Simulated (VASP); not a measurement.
# LuBP2 (CuAu-ordered zincblende type (invented)) (P-4m2) in VASP: a series of runs, part 2 of 2

VASP 6.6.1. The steps go on from the part before.

## (3) Single point, LDA

This run uses another cell than the first one, of 16.65 Å³/atom, 0.731 times its volume.

Input file INCAR:

```
SYSTEM = LuBP2
PREC = Accurate
ENCUT = 520
EDIFF = 1E-6
ISMEAR = 0
SIGMA = 0.1
LREAL = .FALSE.
LASPH = .TRUE.
NELM = 60
ALGO = Normal
ISIF = 2
LWAVE = .FALSE.
LCHARG = .TRUE.
GGA = CA
LELF = .TRUE.
LVHAR = .TRUE.
NBANDS = 27
```

Input file KPOINTS:

```
Automatic mesh
0
G
  6 6 4
  0 0 0
```

Input file POSCAR:

```
LuBP2
1.0
    3.2112477198      0.0000000000      0.0000000000
    0.0000000000      3.2112477198      0.0000000000
    0.0000000000      0.0000000000      6.4574658219
B Lu P
1 1 2
Direct
    0.0000000000      0.0000000000      0.0000000000
    0.5000000000      0.5000000000      0.5000000000
    0.0000000000      0.5000000000      0.1715452798
    0.5000000000      0.0000000000      0.8284547202
```

Potentials or basis: VASP PAW PBE potentials, release 64 (B, Lu, P).

Launch:

```
$ cat potpaw_PBE.64/B/POTCAR potpaw_PBE.64/Lu/POTCAR potpaw_PBE.64/P/POTCAR > POTCAR
$ mpirun -np 1 vasp_std > vasp.out
```

OUTCAR:

```text
SYSTEM = LuBP2
   PREC = Accurate
   ENCUT = 520
   EDIFF = 1E-6
   ISMEAR = 0
   LREAL = .FALSE.
   LASPH = .TRUE.
   NELM = 60
   ISIF = 2
   GGA = CA

 ion  position               nearest neighbor table
   1  0.000  0.000  0.000-   3 1.95   4 1.95   3 1.95   4 1.95
   2  0.500  0.500  0.500-   3 2.66   4 2.66   4 2.66   3 2.66
   3  0.000  0.500  0.172-   1 1.95   1 1.95   2 2.66   2 2.66
   4  0.500  0.000  0.828-   1 1.95   1 1.95   2 2.66   2 2.66

  LATTYP: Found a simple tetragonal cell.
 ALAT       =     3.2112477198
 C/A-ratio  =     2.0108899672

  Lattice vectors:

 A1 = (   3.2112477198,   0.0000000000,   0.0000000000)
 A2 = (   0.0000000000,   3.2112477198,   0.0000000000)
 A3 = (   0.0000000000,   0.0000000000,   6.4574658219)

Analysis of symmetry for initial positions (statically):
=====================================================================
 Subroutine PRICEL returns:
 Original cell was already a primitive cell.

 Routine SETGRP: Setting up the symmetry group for a
 simple tetragonal supercell.

 Subroutine GETGRP returns: Found  8 space group operations
 (whereof  8 operations were pure point group operations)
 out of a pool of 16 trial point group operations.

The static configuration has the point symmetry D_2d.

Analysis of symmetry for dynamics (positions and initial velocities):
=====================================================================
 Subroutine PRICEL returns:
 Original cell was already a primitive cell.

 Routine SETGRP: Setting up the symmetry group for a
 simple tetragonal supercell.

 Subroutine GETGRP returns: Found  8 space group operations
 (whereof  8 operations were pure point group operations)
 out of a pool of 16 trial point group operations.

The dynamic configuration has the point symmetry D_2d.

 Subroutine INISYM returns: Found  8 space group operations
[... 118 lines left out ...]
   IALGO  =     38    algorithm
   IMIX   =      4    mixing-type and parameters
     AMIX     =   0.40;   BMIX     =  1.00
     AMIX_MAG =   1.60;   BMIX_MAG =  1.00
  volume/ion in A,a.u.               =      16.65       112.34
  Fermi-wavevector in a.u.,A,eV,Ry     =   1.357895  2.566049 25.087486  1.843878
  Thomas-Fermi vector in A             =   2.484774
   LORBIT       =      0    0 simple, 1 ext, 2 COOP (PROOUT), +10 PAW based schemes
   GGA     = CA    functional components
   LHFCALC =     F    Hartree Fock is set to
   AEXX    =    0.0000 exact exchange contribution
   IVDW    =     0    specifies the selected vdW correction
   LEPSILON=     F    determine dielectric tensor
   LRPA    =     F    only Hartree local field effects (RPA)
 non-spin polarized calculation
 Gauss-broadening in eV      SIGMA  =   0.10
  energy-cutoff  :      520.00
  volume of cell :       66.59
 maximum number of plane-waves:      1824
 NGX is ok and might be reduce to    24
   NGX = 11   NGY = 11   NGZ = 25

 number of electron      38.0000015 magnetization

 Free energy of the ion-electron system (eV)
  ---------------------------------------------------
  ext. energy  EPLUGINS =         0.00000000
  ---------------------------------------------------
  free energy    TOTEN  =       -25.64964505 eV

  energy without entropy =      -25.64422257  energy(sigma->0) =      -25.64693381

 E-fermi :   5.1880     XC(G=0): -11.0768

 val. band max:        5.1415143744   @ k =   0.1667   0.1667   0.0000
 cond. band min:       5.1968074487   @ k =   0.0000   0.0000   0.5000
 fundamental gap:      0.0552930743
 Fermi energy:         5.1880444306

 k-point     1 :       0.0000    0.0000    0.0000
  band No.  band energies     occupation
      1     -50.5611      2.00000
      2     -21.4622      2.00000
      3     -21.2833      2.00000
      4     -21.2833      2.00000
      5      -8.8279      2.00000
      6      -5.3145      2.00000
[... 709 lines left out ...]
     26      11.2439      0.00000
     27      12.1564      0.00000

 [... further k-points ...]

------------------------ aborting loop because EDIFF is reached ----------------------------------------

  FORCE on cell =-STRESS in cart. coord.  units (eV):
  Direction    XX          YY          ZZ          XY          YZ          ZX
  --------------------------------------------------------------------------------------
  -------------------------------------------------------------------------------------
  Total        0.2155543      0.2155543      0.4901185      0.0000000     -0.0000000      0.0000000
  in kB        5.1862996      5.1862996     11.7923929      0.0000000     -0.0000000      0.0000000
  external PRESSURE =       7.3883307 kB  Pullay stress =       0.0000000 kB

 VOLUME and BASIS-vectors are now :
 -----------------------------------------------------------------------------
  energy-cutoff  :      520.00
  volume of cell :       66.59
      direct lattice vectors                 reciprocal lattice vectors
     3.211247720  0.000000000  0.000000000     0.311405437  0.000000000  0.000000000
     0.000000000  3.211247720  0.000000000     0.000000000  0.311405437  0.000000000
     0.000000000  0.000000000  6.457465822     0.000000000  0.000000000  0.154859511

 POSITION                                       TOTAL-FORCE (eV/Angst)
 -----------------------------------------------------------------------------------
      0.00000      0.00000      0.00000         0.000000     -0.000000      0.000000
      1.60562      1.60562      3.22873         0.000000      0.000000      0.000000
      0.00000      1.60562      1.10775         0.000000     -0.000000     -0.007724
      1.60562      0.00000      5.34972         0.000000     -0.000000      0.007724
 -----------------------------------------------------------------------------------
    total drift:                                0.000000      0.000000     -0.000000

  FREE ENERGIE OF THE ION-ELECTRON SYSTEM (eV)
  ---------------------------------------------------
  free  energy   TOTEN  =       -25.6496450453 eV

  energy  without entropy=      -25.6442225678  energy(sigma->0) =      -25.64693381
```

stdout:

```text
POSCAR found type information on POSCAR B LuP
 POSCAR found :  3 types and       4 ions
 scaLAPACK will be used
 -----------------------------------------------------------------------------
|                                                                             |
|                                                                             |
|     You enforced a specific xc type in the INCAR file but a different       |
|     I HOPE YOU KNOW WHAT YOU ARE DOING!                                     |
|                                                                             |
 -----------------------------------------------------------------------------

 LDA part: xc-table for (Slater(with rela. corr.)+CA(PZ))
 , standard interpolation
 POSCAR, INCAR and KPOINTS ok, starting setup
 FFT: planning ... GRIDC
 FFT: planning ... GRID_SOFT
 FFT: planning ... GRID
 WAVECAR not read
 entering main loop
```

Run time: 22 s. Hardware: 1 thread of Intel Xeon Platinum 8559C (Emerald Rapids), shared host; peak memory 0.19 GiB.

Results:

| Quantity | Value |
| --- | --- |
| Free energy | -25.6496 eV |
| Pressure | 0.7 GPa |
| Largest force | 0.008 eV/Å |
| Band gap on the k mesh | zero (band 19 reaches 5.65 eV, above the bottom of band 20 at 3.93 eV) |

Forces in eV/Å, atoms in the order of the input:
```
B    0.000  0.000  0.000
Lu   0.000  0.000  0.000
P    0.000  0.000 -0.008
P    0.000  0.000  0.008
```

Caveat: the PAW data sets were made with another functional, which shifts forces and pressure a little; spin-orbit coupling is left out, which moves the levels of the heavy elements.

## (4) Relaxation of cell and atoms, LDA

Input file INCAR:

```
PREC = Accurate
ENCUT = 600
EDIFF = 1E-6
ISMEAR = 0
SIGMA = 0.1
LREAL = False
LASPH = True
NELM = 80
ALGO = Normal
ISIF = 3
LWAVE = False
LCHARG = False
GGA = CA
IBRION = 2
NSW = 100
EDIFFG = -0.05
```

Input file KPOINTS:

```
regular mesh
0
Gamma
  6 6 4
```

Input file POSCAR:

```
LuBP2
1.0
    4.0090000000      0.0000000000      0.0000000000
    0.0000000000      4.0090000000      0.0000000000
    0.0000000000      0.0000000000      5.6695800000
B Lu P
1 1 2
Direct
    0.0000000000      0.0000000000      0.0000000000
    0.5000000000      0.5000000000      0.5000000000
    0.0000000000      0.5000000000      0.2500000000
    0.5000000000      0.0000000000      0.7500000000
```

Launch:

```
$ cat potpaw_PBE.64/B/POTCAR potpaw_PBE.64/Lu/POTCAR potpaw_PBE.64/P/POTCAR > POTCAR
$ mpirun -np 1 vasp_std > vasp.out
```

Run time: 6.5 min. Hardware: 1 thread of Intel Xeon Platinum 8559C (Emerald Rapids), shared host; peak memory 0.27 GiB.

It converged, with:

* Free energy: -25.6530 eV
* Relaxed volume: 16.77 Å³/atom
* Relaxed cell: a = 3.218 Å, b = 3.218 Å, c = 6.476 Å, α = 90.00°, β = 90.00°, γ = 90.00°
* Space group after relaxing (to 0.05 Å): P-4m2 (No. 115)
* Energy gained by relaxing: 792.8 meV/atom
* Ionic steps: 11
* Pressure after relaxing: 0.0 GPa
* Largest force after relaxing: 0.010 eV/Å
* Band gap on the k mesh: zero (band 19 reaches 5.58 eV, above the bottom of band 20 at 3.87 eV)

Forces in eV/Å, atoms in the order of the input:
```
B    0.000  0.000  0.000
Lu   0.000  0.000  0.000
P    0.000  0.000  0.010
P    0.000  0.000 -0.010
```

Stress tensor (GPa, compression positive):
```
-0.07  0.00  0.00
 0.00 -0.07  0.00
 0.00  0.00  0.12
```

The path:
| step | energy change (eV) | largest force (eV/Å) | pressure (GPa) | volume (Å³) |
| --- | --- | --- | --- | --- |
| 1 | 0.0000 | 4.1721 | -3.11 | 91.12 |
| 2 | -1.4617 | 2.2659 | -4.92 | 85.41 |
| 3 | -2.0106 | 0.1870 | -4.71 | 80.11 |
| 4 | -2.3802 | 0.7501 | 3.83 | 70.59 |
| 5 | -2.3833 | 0.8224 | 5.06 | 69.64 |
| 6 | -2.7950 | 0.6567 | 2.04 | 69.31 |
| 7 | -2.8761 | 0.7403 | -1.39 | 65.35 |
| 8 | -3.1678 | 0.0151 | -1.22 | 67.90 |
| 9 | -3.1679 | 0.0352 | -1.34 | 67.83 |
| 10 | -3.1682 | 0.0556 | 1.16 | 66.33 |
| 11 | -3.1713 | 0.0099 | -0.01 | 67.08 |

Final structure:
```cif
data_structure
_symmetry_space_group_name_H-M 'P 1'
_symmetry_Int_Tables_number 1
_cell_length_a 3.2183
_cell_length_b 3.2183
_cell_length_c 6.4761
_cell_angle_alpha 90.000
_cell_angle_beta 90.000
_cell_angle_gamma 90.000
_cell_volume 67.08
loop_
_atom_site_label
_atom_site_type_symbol
_atom_site_fract_x
_atom_site_fract_y
_atom_site_fract_z
_atom_site_occupancy
B1 B 0.00000 0.00000 0.00000 1
Lu1 Lu 0.50000 0.50000 0.50000 1
P1 P 0.00000 0.50000 0.17130 1
P2 P 0.50000 0.00000 0.82870 1
```

Levels at points of the mesh, in eV from the Fermi level:
| k point | band 15 | band 16 | band 17 | band 18 | band 19 | band 20 | band 21 | band 22 | band 23 |
| --- | --- | --- | --- | --- | --- | --- | --- | --- | --- |
| (0.00, 0.00, 0.00) | -2.84 | -2.84 | -1.55 | -1.12 | 0.45 | 0.61 | 0.61 | 2.89 | 3.47 |
| (0.50, 0.00, 0.00) | -4.65 | -3.12 | -2.70 | -1.90 | 0.42 | 0.69 | 1.22 | 3.19 | 4.22 |
| (0.50, 0.50, 0.00) | -4.51 | -4.46 | -3.63 | -3.63 | -1.68 | -1.25 | 2.43 | 2.43 | 3.40 |
| (0.00, 0.00, 0.50) | -3.93 | -2.95 | -2.95 | 0.01 | 0.25 | 1.38 | 1.38 | 2.33 | 2.97 |
| (0.50, 0.00, 0.50) | -4.86 | -3.27 | -1.88 | -1.60 | 0.44 | 1.12 | 1.12 | 2.92 | 4.79 |
| (0.50, 0.50, 0.50) | -4.90 | -3.69 | -3.29 | -3.29 | -2.82 | -0.70 | 1.16 | 1.16 | 3.56 |

Caveat: the volume moved by over 15 % at a fixed basis, so the end points are rough; the PAW data sets were made with another functional, which shifts forces and pressure a little; spin-orbit coupling is left out, which moves the levels of the heavy elements; the relaxation stopped at a loose force limit of 0.05 eV/Å, so its end isn't a converged minimum.

## (5) The runs side by side

```tsv
task	cell	k mesh	cutoff (eV)	gap on the mesh (eV)	pressure (GPa)	largest force (eV/Å)
single point	a = 4.009, b = 4.009, c = 5.670 Å, 4 atoms	4 × 4 × 4	520	none	-3.2	4.14
single point	a = 3.211, b = 3.211, c = 6.457 Å, 4 atoms	6 × 6 × 4	520	none	0.7	0.01
relaxation of cell and atoms	relaxed from a = 4.009, b = 4.009, c = 5.670 Å, 4 atoms	6 × 6 × 4	600	none	0.0	0.01
```

Alike in all rows: level LDA; potentials or basis VASP PAW PBE potentials, release 64 (B, Lu, P); no spin polarisation; smearing gaussian 0.1 eV.

Caveats: some runs use coarse meshes; the PAW data sets were made with another functional, which shifts forces and pressure a little; spin-orbit coupling is left out, which moves the levels of the heavy elements; the volume moved by over 15 % at a fixed basis, so the end points are rough (some runs); the relaxation stopped at a loose force limit of 0.05 eV/Å, so its end isn't a converged minimum (some runs).

Absolute energies hang on the potentials; compare differences alone.
